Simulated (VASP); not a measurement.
A convergence study with VASP on ZrN (rock salt): a few settings are varied, all else stays as given below, so the limit is that of these other settings.

```
CELL_PARAMETERS angstrom
      0.00000     2.29000     2.29000
      2.29000     0.00000     2.29000
      2.29000     2.29000     0.00000
ATOMIC_POSITIONS crystal
  Zr 0.00000 0.00000 0.00000
  N  0.50000 0.50000 0.50000
```

Level of theory: PBEsol GGA, VASP's PBE PAW potentials (set 64) (plane waves; VASP 6.6.1). The last row used: 700 eV cut-off, 21×21×21 Γ-centred mesh, second-order Methfessel-Paxton smearing of 0.40 eV, potentials Zr_sv N. E is the energy extrapolated to zero smearing, not the free energy.

```tsv
setting	E (eV/atom)	pressure (GPa)	irreducible k-points
ISMEAR = -1, SIGMA = 0.01, 7×7×7 mesh	-10.7679	-4.23	20
ISMEAR = -1, SIGMA = 0.2, 7×7×7 mesh	[?]	[?]	20
ISMEAR = 0, SIGMA = 0.01, 7×7×7 mesh	-10.7678	-4.23	20
ISMEAR = 0, SIGMA = 0.2, 7×7×7 mesh	-10.7680	-4.19	20
ISMEAR = 1, SIGMA = 0.01, 7×7×7 mesh	-10.7678	-4.23	20
ISMEAR = 1, SIGMA = 0.2, 7×7×7 mesh	[?]	-4.25	20
ISMEAR = 2, SIGMA = 0.01, 7×7×7 mesh	-10.7678	-4.23	20
ISMEAR = 2, SIGMA = 0.2, 7×7×7 mesh	-10.7683	-4.25	20
ISMEAR = -1, SIGMA = 0.05, 15×15×15 mesh	-10.7762	-4.43	120
ISMEAR = -1, SIGMA = 0.2, 15×15×15 mesh	-10.7766	-4.11	120
ISMEAR = 0, SIGMA = 0.05, 15×15×15 mesh	-10.7762	-4.45	120
ISMEAR = 0, SIGMA = 0.2, 15×15×15 mesh	-10.7762	-4.39	120
ISMEAR = 1, SIGMA = 0.05, 15×15×15 mesh	-10.7762	-4.45	120
ISMEAR = 1, SIGMA = 0.2, 15×15×15 mesh	-10.7762	-4.45	120
ISMEAR = 2, SIGMA = 0.05, 15×15×15 mesh	-10.7762	-4.45	120
ISMEAR = 2, SIGMA = 0.2, 15×15×15 mesh	-10.7762	-4.45	120
ISMEAR = -1, SIGMA = 0.05, 21×21×21 mesh	-10.7758	-4.41	286
ISMEAR = -1, SIGMA = 0.4, 21×21×21 mesh	-10.7780	-3.16	286
ISMEAR = 0, SIGMA = 0.05, 21×21×21 mesh	-10.7757	-4.42	286
ISMEAR = 0, SIGMA = 0.4, 21×21×21 mesh	-10.7762	-4.23	286
ISMEAR = 1, SIGMA = 0.05, 21×21×21 mesh	-10.7757	-4.43	286
ISMEAR = 1, SIGMA = 0.4, 21×21×21 mesh	-10.7760	-4.43	286
ISMEAR = 2, SIGMA = 0.05, 21×21×21 mesh	-10.7757	-4.43	286
ISMEAR = 2, SIGMA = 0.4, 21×21×21 mesh	-10.7759	-4.43	286
```

Question: Fill in the missing entries.

Answer: 
- ISMEAR = 1, SIGMA = 0.2, 7×7×7 mesh, E (eV/atom): -10.7681
- ISMEAR = -1, SIGMA = 0.2, 7×7×7 mesh, E (eV/atom): -10.7691
- ISMEAR = -1, SIGMA = 0.2, 7×7×7 mesh, pressure (GPa): -3.92

VASP warned of too few bands at ISMEAR = -1, SIGMA = 0.4, 21×21×21 mesh.

Left out are rungs that failed or repeat a setting and relaxations that didn't move; long series are thinned to 24 rows.

The compound is ZrN in the rock salt structure. The cell was not relaxed at this level. The electron count is odd and the run is not spin-polarised, which forces a metal.
